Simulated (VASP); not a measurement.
All values below come from PBE GGA, VASP's PBE PAW potentials (set 64) (plane waves; VASP).

VASP ran on this input.

File KPOINTS:
```
Regular mesh
0
gamma
  3 3 1
0 0 0
```

POSCAR:
```
B in layer 5 of a Ge(100) film
31.3220
  0.2600686418   0.0000000000   0.0000000000
  0.0000000000   0.2600686418   0.0000000000
  0.0000000000   0.0000000000   1.0000000000
Ge B H
43 1 16
direct
  0.0003143715   0.9998209967   0.2702230286
  0.2500029103   0.0000945750   0.3157200976
  0.2500569063   0.2500004762   0.3616814977
  0.9990369319   0.2499683729   0.4080995307
  0.0057056820   0.0023391795   0.4553201411
  0.2504824337   0.0285548840   0.5053169540
  0.0272947533   0.2502580167   0.5870399051
  0.0023888569   0.0050621537   0.6371029038
  0.2499709999   0.9989110164   0.6840970467
  0.2499989817   0.2500401752   0.7294860381
  0.0003224595   0.5001737912   0.2702195400
  0.2500025977   0.4998874008   0.3157182273
  0.2500416809   0.7499942849   0.3615580272
  0.0021954711   0.7499539861   0.4084591433
  0.0056932422   0.4976220339   0.4553338802
  0.2503306443   0.4724498235   0.5052304062
  0.2500831178   0.7502725625   0.5448028128
  0.0020563773   0.7499875207   0.5924107305
  0.0023142465   0.4951839242   0.6371572685
  0.2499769410   0.5011027632   0.6840858460
  0.2500320471   0.7500116445   0.7298223104
  0.4997350200   0.9998174341   0.2702296475
  0.7500007772   0.0009527360   0.3155733032
  0.7500231052   0.2500198325   0.3614514918
  0.5009985350   0.2499872086   0.4080815730
  0.4945991328   0.0021746588   0.4552322278
  0.7500030721   0.0018518034   0.4996089257
  0.7501154493   0.2500662533   0.5474327384
  0.4740539585   0.2501107913   0.5871555228
  0.4975867764   0.0050002703   0.6370990436
  0.7499559844   0.0022524050   0.6838426070
  0.7499922937   0.2500364396   0.7296930327
  0.4997271461   0.5001777120   0.2702260575
  0.7500006396   0.4990100302   0.3155607805
  0.7500429087   0.7499667666   0.3616472495
  0.4977868059   0.7499778340   0.4084068738
  0.4946124822   0.4978238654   0.4552448054
  0.7500251892   0.4980822260   0.4996280243
  0.7500042199   0.7499833874   0.5460760755
  0.4979561380   0.7500255675   0.5923884741
  0.4977080482   0.4952171783   0.6371654096
  0.7499553059   0.4978225671   0.6838787495
  0.7499800150   0.7500484881   0.7295662309
  0.2504570960   0.2503410517   0.5462639472
  0.9999171329   0.1498678061   0.2399215371
  0.0000261693   0.8500936608   0.2398835377
  0.3996559491   0.2499928271   0.7601448048
  0.1003436964   0.2499929210   0.7601466069
  0.0000228355   0.6499010964   0.2398835764
  0.9999253307   0.3501290373   0.2399195210
  0.3997952277   0.7499928069   0.7603115693
  0.1002572456   0.7499924957   0.7603011063
  0.5001139040   0.1498524236   0.2399265004
  0.4999699795   0.8500973699   0.2398850640
  0.8996719140   0.2500039277   0.7601481184
  0.6003188809   0.2500036553   0.7601515328
  0.4999743357   0.6498976479   0.2398850100
  0.5001058112   0.3501441004   0.2399245375
  0.9003149557   0.7500285561   0.7602426119
  0.5996478798   0.7500285791   0.7602632380
```

### INCAR
```
ALGO=Normal
DIPOL=0.5 0.5 0.5
EDIFF=1E-6
ENCUT=450
GGA=PE
IDIPOL=3
ISMEAR=0
ISPIN=2
LASPH=.TRUE.
LCHARG=.FALSE.
LDIPOL=.TRUE.
LMAXMIX=4
LORBIT=11
LREAL=Auto
LVHAR=.TRUE.
LWAVE=.FALSE.
MAGMOM=60*0.0167
NELM=100
NELMIN=4
NUPDOWN=1
PREC=Normal
SIGMA=0.05
SYMPREC=1E-4
SYSTEM=B in layer 5 of a Ge(100) film
```

POTCAR, in this order: Ge B H (PBE.64 set). Program: vasp_std. Read from the step before: WAVECAR.

Output

OUTCAR:
```
 ion  position               nearest neighbor table
   1  0.000  1.000  0.270-  46 1.55  45 1.55   2 2.48  23 2.49
   2  0.250  0.000  0.316-   1 2.48  22 2.48  13 2.49   3 2.49
   3  0.250  0.250  0.362-  12 2.49   2 2.49  25 2.51   4 2.51
   4  0.999  0.250  0.408-  24 2.50   5 2.50  15 2.50   3 2.51
   5  0.006  0.002  0.455-   4 2.50  27 2.50  14 2.53   6 2.54
   6  0.250  0.029  0.505-  44 2.22  26 2.54   5 2.54  17 2.58
   7  0.027  0.250  0.587-  44 2.22  19 2.55   8 2.55  28 2.58
   8  0.002  0.005  0.637-   9 2.50  18 2.51  31 2.52   7 2.55
   9  0.250  0.999  0.684-  21 2.48  10 2.49   8 2.50  30 2.50
  10  0.250  0.250  0.729-  47 1.55  48 1.55  20 2.49   9 2.49
  11  0.000  0.500  0.270-  49 1.55  50 1.55  12 2.48  34 2.48
  12  0.250  0.500  0.316-  11 2.48  33 2.48  13 2.49   3 2.49
  13  0.250  0.750  0.362-   2 2.49  12 2.49  36 2.50  14 2.50
  14  0.002  0.750  0.408-  13 2.50  35 2.52  15 2.53   5 2.53
  15  0.006  0.498  0.455-   4 2.50  38 2.50  14 2.53  16 2.54
  16  0.250  0.472  0.505-  44 2.22  37 2.54  15 2.54  17 2.58
  17  0.250  0.750  0.545-  40 2.51  18 2.51  16 2.58   6 2.58
  18  0.002  0.750  0.592-  19 2.50   8 2.51  17 2.51  39 2.51
  19  0.002  0.495  0.637-  20 2.50  18 2.50  42 2.52   7 2.55
  20  0.250  0.501  0.684-  21 2.48  10 2.49  19 2.50  41 2.50
  21  0.250  0.750  0.730-  52 1.55  51 1.55   9 2.48  20 2.48
  22  0.500  1.000  0.270-  54 1.55  53 1.55   2 2.48  23 2.48
  23  0.750  0.001  0.316-  22 2.48   1 2.49  24 2.49  35 2.50
  24  0.750  0.250  0.361-  34 2.49  23 2.49  25 2.50   4 2.50
...
```

### OSZICAR
```
       N       E                     dE             d eps       ncg     rms          rms(c)
DAV:   1    -0.247260402988E+03   -0.24726E+03   -0.87601E-04  3760   0.113E-01    0.254E-02
DAV:   2    -0.247260706667E+03   -0.30368E-03   -0.53040E-03  4001   0.277E-01    0.481E-02
DAV:   3    -0.247260188958E+03    0.51771E-03   -0.17983E-03  3728   0.163E-01    0.370E-03
DAV:   4    -0.247260190159E+03   -0.12018E-05   -0.29490E-05  3281   0.106E-02    0.327E-03
DAV:   5    -0.247260190407E+03   -0.24797E-06   -0.38034E-06  2768   0.380E-03
   1 F= -.24726019E+03 E0= -.24725566E+03  d E =-.906318E-02  mag=     1.0000
```

OUTCAR:
```
------------------------ aborting loop because EDIFF is reached ----------------------------------------
  FORCE on cell =-STRESS in cart. coord.  units (eV):
  Direction    XX          YY          ZZ          XY          YZ          ZX
  --------------------------------------------------------------------------------------
  Total       -0.1547058      0.1276172     -9.4591228     -0.0065366     -0.0181421      0.0114634
  in kB       -0.1192594      0.0983774     -7.2918380     -0.0050389     -0.0139854      0.0088369
  external PRESSURE =      -2.4375733 kB  Pullay stress =       0.0000000 kB
  volume of cell :     2078.38
      direct lattice vectors                 reciprocal lattice vectors
     8.145870000  0.000000000  0.000000000     0.122761596  0.000000000  0.000000000
     0.000000000  8.145870000  0.000000000     0.000000000  0.122761596  0.000000000
     0.000000000  0.000000000 31.322000000     0.000000000  0.000000000  0.031926441
 POSITION                                       TOTAL-FORCE (eV/Angst)
 -----------------------------------------------------------------------------------
      0.00256      8.14441      8.46393         0.017010      0.000426      0.117434
      2.03649      0.00077      9.88898         0.001783      0.014468     -0.065492
      2.03693      2.03647     11.32859        -0.003913     -0.000760      0.094227
      8.13802      2.03621     12.78249         0.027947     -0.000184     -0.002223
      0.04648      0.01905     14.26154         0.038755      0.001041     -0.001867
      2.04040      0.23260     15.82754        -0.009420      0.018366      0.135730
      0.22234      2.03857     18.38726         0.078932     -0.004462     -0.107673
      0.01946      0.04124     19.95534        -0.011397      0.031869     -0.015904
      2.03623      8.13700     21.42729        -0.000263      0.024683      0.034116
      2.03646      2.03679     22.84896        -0.000259     -0.001277     -0.100740
      0.00263      4.07435      8.46382         0.017843     -0.001614      0.117042
      2.03649      4.07202      9.88893         0.002065     -0.014569     -0.065300
      2.03681      6.10936     11.32472        -0.008027     -0.001244      0.021717
      0.01788      6.10903     12.79376         0.020381      0.011880      0.170658
      0.04638      4.05356     14.26197         0.024957      0.003940     -0.016737
      2.03916      3.84851     15.82483        -0.006236     -0.047814      0.152662
      2.03714      6.11162     17.06431        -0.007893      0.008913     -0.007312
      0.01675      6.10930     18.55549         0.021585      0.006777     -0.041215
      0.01885      4.03370     19.95704         0.001666     -0.043165     -0.023855
      2.03628      4.08192     21.42694         0.000716     -0.018800      0.041169
      2.03673      6.10950     22.85949         0.002854     -0.001814     -0.101963
      4.07078      8.14438      8.46413        -0.019868     -0.000798      0.116959
      6.10941      0.00776      9.88439         0.003140     -0.067669     -0.086216
      6.10959      2.03663     11.32138         0.000673     -0.000677      0.075533
      4.08107      2.03636     12.78193        -0.020553      0.001022     -0.006192
      4.02894      0.01771     14.25878        -0.037153      0.000066      0.006155
      6.10943      0.01508     15.64875         0.005811      0.058375      0.059671
      6.11034      2.03701     17.14669         0.028485     -0.003596      0.041227
      3.86158      2.03737     18.39089        -0.125455      0.011559     -0.137114
      4.05328      0.04073     19.95522         0.015630      0.019170     -0.002384
      6.10904      0.01835     21.41932        -0.001229      0.040678     -0.164916
      6.10934      2.03676     22.85545        -0.001076     -0.002991     -0.091550
      4.07071      4.07438      8.46402        -0.020606     -0.000589      0.116499
      6.10941      4.06487      9.88399         0.002775      0.066704     -0.087262
      6.10975      6.10913     11.32752         0.002298      0.000122      0.215386
      4.05491      6.10922     12.79212        -0.015323     -0.002325      0.164909
      4.02905      4.05521     14.25918        -0.032507      0.003997     -0.004416
      6.10961      4.05731     15.64935         0.002619     -0.055525      0.056129
      6.10944      6.10927     17.10419         0.002504      0.000576      0.022886
      4.05629      6.10961     18.55479        -0.020113      0.001686     -0.030518
      4.05427      4.03397     19.95729         0.001873     -0.034647     -0.018474
      6.10904      4.05520     21.42045         0.007459     -0.034746     -0.168041
      6.10924      6.10980     22.85147        -0.002387      0.003929     -0.183444
      2.04019      2.03925     17.11008         0.014117      0.009175      0.038754
      8.14519      1.22080      7.51482        -0.002689      0.056670     -0.014628
      0.00021      6.92475      7.51363        -0.004022     -0.068471     -0.026841
      3.25555      2.03641     23.80926         0.016731      0.000482     -0.010765
      0.81739      2.03641     23.80931        -0.017223      0.000331     -0.010904
      0.00019      5.29401      7.51363        -0.003893      0.068657     -0.027423
      8.14526      2.85211      7.51476        -0.002797     -0.057712     -0.015044
      3.25668      6.10934     23.81448         0.045308      0.000037      0.020898
      0.81668      6.10934     23.81415        -0.047969      0.000097      0.021709
      4.07386      1.22068      7.51498         0.002457      0.057506     -0.014977
      4.07269      6.92478      7.51368         0.004130     -0.068076     -0.026242
      7.32861      2.03650     23.80936         0.059614      0.000047      0.016970
      4.89012      2.03650     23.80947        -0.059969      0.000243      0.017000
      4.07273      5.29398      7.51368         0.003971      0.068287     -0.026884
      4.07380      2.85223      7.51492         0.002501     -0.058501     -0.015473
      7.33385      6.10964     23.81232        -0.028882      0.000221     -0.075718
      4.88465      6.10964     23.81297         0.032532      0.000028     -0.079734
 -----------------------------------------------------------------------------------
    total drift:                                0.020501      0.017282     -0.489204
  FREE ENERGIE OF THE ION-ELECTRON SYSTEM (eV)
  ---------------------------------------------------
  free  energy   TOTEN  =      -247.2601904073 eV

  energy  without entropy=     -247.2511272295  energy(sigma->0) =     -247.25565882

 total charge

# of ion       s       p       d       tot
------------------------------------------
    1        1.103   1.366   0.081   2.549
    2        1.122   1.233   0.053   2.408
    3        1.130   1.205   0.054   2.389
    4        1.135   1.200   0.053   2.388
    5        1.138   1.183   0.051   2.371
    6        1.135   1.145   0.054   2.334
    7        1.133   1.145   0.054   2.332
    8        1.133   1.186   0.051   2.370
    9        1.123   1.228   0.052   2.404
   10        1.103   1.356   0.080   2.539
   11        1.103   1.366   0.081   2.549
   12        1.122   1.233   0.053   2.408
   13        1.130   1.213   0.055   2.397
   14        1.135   1.182   0.051   2.368
   15        1.138   1.183   0.051   2.372
   16        1.135   1.146   0.054   2.334
   17        1.141   1.158   0.047   2.346
   18        1.136   1.192   0.052   2.381
   19        1.133   1.186   0.051   2.371
   20        1.123   1.229   0.052   2.404
   21        1.103   1.361   0.081   2.545
   22        1.103   1.366   0.081   2.549
   23        1.122   1.231   0.053   2.406
   24        1.130   1.212   0.055   2.396
...
```
(Selected blocks of OUTCAR.)

**OUTCAR**
```
 val. band max:       -0.5527309859   @ k =   0.0000   0.0000   0.0000

 cond. band min:      -0.9298188517   @ k =   0.3333   0.0000   0.0000


 Fermi energy:        -0.3736007521

 spin component 1

 k-point     1 :       0.0000    0.0000    0.0000
  band No.  band energies     occupation
      1     -12.4857      1.00000
      2     -12.2256      1.00000
      3     -11.7818      1.00000
      4     -11.1554      1.00000
      5     -10.9932      1.00000
      6     -10.8856      1.00000
      7     -10.8676      1.00000
      8     -10.8270      1.00000
      9     -10.7846      1.00000
     10     -10.7372      1.00000
     11     -10.6437      1.00000
     12     -10.6327      1.00000
     13     -10.5682      1.00000
     14     -10.5040      1.00000
     15     -10.3577      1.00000
     16     -10.2188      1.00000
     17     -10.1001      1.00000
     18      -9.4296      1.00000
     19      -9.3943      1.00000
     20      -9.2816      1.00000
     21      -9.0146      1.00000
     22      -9.0111      1.00000
     23      -8.9561      1.00000
     24      -8.8950      1.00000
     25      -8.8737      1.00000
     26      -8.8238      1.00000
     27      -8.8133      1.00000
     28      -8.7911      1.00000
     29      -8.5969      1.00000
     30      -8.3916      1.00000
     31      -7.6600      1.00000
     32      -7.5740      1.00000
     33      -7.4807      1.00000
     34      -7.4465      1.00000
     35      -7.3156      1.00000
     36      -7.3006      1.00000
     37      -7.1614      1.00000
     38      -7.0400      1.00000
     39      -6.9781      1.00000
     40      -6.8756      1.00000
     41      -6.5402      1.00000
     42      -6.1133      1.00000
     43      -6.0107      1.00000
     44      -5.9727      1.00000
     45      -5.8461      1.00000
     46      -5.8299      1.00000
     47      -4.7923      1.00000
     48      -4.6728      1.00000
     49      -4.4491      1.00000
...
```

This is a single-point run at fixed atoms and cell: the electronic loop converged, but forces of up to 0.22 eV/Å remain, so the geometry is not relaxed at these settings.  The total moment of 1 μB is imposed by NUPDOWN=1, not found by the run.

The cell is a thin slab with vacuum, built from Ge (diamond).
